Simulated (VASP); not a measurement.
OSZICAR of a VASP run on TiS2 (1T layered):

**OSZICAR**
```
       N       E                     dE             d eps       ncg     rms          rms(c)
DAV:   1     0.210108824209E+03    0.21011E+03   -0.12123E+04  3200   0.159E+03
DAV:   2    -0.479864958294E+00   -0.21059E+03   -0.20825E+03  3424   0.411E+02
DAV:   3    -0.194121880820E+02   -0.18932E+02   -0.18548E+02  4944   0.108E+02
DAV:   4    -0.199097720379E+02   -0.49758E+00   -0.49743E+00  3944   0.178E+01
DAV:   5    -0.199238543899E+02   -0.14082E-01   -0.14082E-01  5144   0.279E+00    0.212E+01
DAV:   6    -0.185656424202E+02    0.13582E+01   -0.20684E+01  4216   0.423E+01    0.109E+01
DAV:   7    -0.181572115322E+02    0.40843E+00   -0.10269E+01  4320   0.249E+01    0.767E+00
DAV:   8    -0.180168981912E+02    0.14031E+00   -0.15562E+00  4352   0.112E+01    0.231E+00
DAV:   9    -0.180197554868E+02   -0.28573E-02   -0.53712E-02  4408   0.231E+00    0.601E-01
DAV:  10    -0.180194229646E+02    0.33252E-03   -0.95841E-03  4312   0.892E-01    0.177E-01
DAV:  11    -0.180194685309E+02   -0.45566E-04   -0.57152E-04  3744   0.243E-01    0.736E-02
DAV:  12    -0.180194760290E+02   -0.74981E-05   -0.56245E-04  4304   0.227E-01    0.310E-02
DAV:  13    -0.180194659095E+02    0.10119E-04   -0.83626E-05  4096   0.909E-02    0.684E-03
DAV:  14    -0.180194658486E+02    0.60900E-07   -0.22546E-06  2784   0.141E-02
   1 F= -.72539515E+01 E0= -.72541541E+01  d E =-.725395E+01
       N       E                     dE             d eps       ncg     rms          rms(c)
DAV:   1    -0.180099394550E+02    0.95265E-02   -0.79409E-03  3680   0.127E+00    0.140E-01
DAV:   2    -0.180098761695E+02    0.63286E-04   -0.32637E-03  4000   0.562E-01    0.758E-02
DAV:   3    -0.180097685741E+02    0.10760E-03   -0.97626E-04  4272   0.235E-01    0.372E-02
DAV:   4    -0.180097526604E+02    0.15914E-04   -0.10708E-04  4776   0.102E-01    0.140E-02
DAV:   5    -0.180097545551E+02   -0.18948E-05   -0.61533E-06  3616   0.244E-02    0.919E-03
DAV:   6    -0.180097565279E+02   -0.19728E-05   -0.16511E-06  2936   0.138E-02    0.262E-03
DAV:   7    -0.180097568846E+02   -0.35671E-06   -0.10383E-06  1928   0.721E-03
   2 F= -.72539525E+01 E0= -.72541468E+01  d E =-.974418E-06
       N       E                     dE             d eps       ncg     rms          rms(c)
DAV:   1    -0.180143351282E+02   -0.45786E-02   -0.17330E-03  3664   0.591E-01    0.658E-02
DAV:   2    -0.180143208796E+02    0.14249E-04   -0.71912E-04  4000   0.264E-01    0.351E-02
DAV:   3    -0.180142978986E+02    0.22981E-04   -0.21615E-04  4256   0.110E-01    0.175E-02
DAV:   4    -0.180142942846E+02    0.36140E-05   -0.22958E-05  4768   0.474E-02    0.628E-03
DAV:   5    -0.180142941917E+02    0.92834E-07   -0.12813E-06  2416   0.113E-02
   3 F= -.72539673E+01 E0= -.72541655E+01  d E =-.157174E-04
```

**Question.** Which electronic solver shows in the log?

**Answer.** It is blocked Davidson (ALGO = Normal, or the opening steps of other solvers). The INCAR had ALGO = Normal.

**Question.** Can the final energy be trusted as converged?

**Answer.** Self-consistency was reached. It stopped with EDIFF = 1E-6, NELM = 100, NSW = 40 and EDIFFG = -0.02 after 3 ionic steps (PBE GGA, plane waves, VASP's PBE PAW potentials (set 64)). The F on the ionic lines is the enthalpy: it includes the pressure–volume term, and so lies well above the electronic energy on the DAV lines.

The compound is TiS2 in the 1T layered structure. This run relaxes it under an external pressure of 45 GPa. Symmetry was kept, so distortions that lower it aren't found.
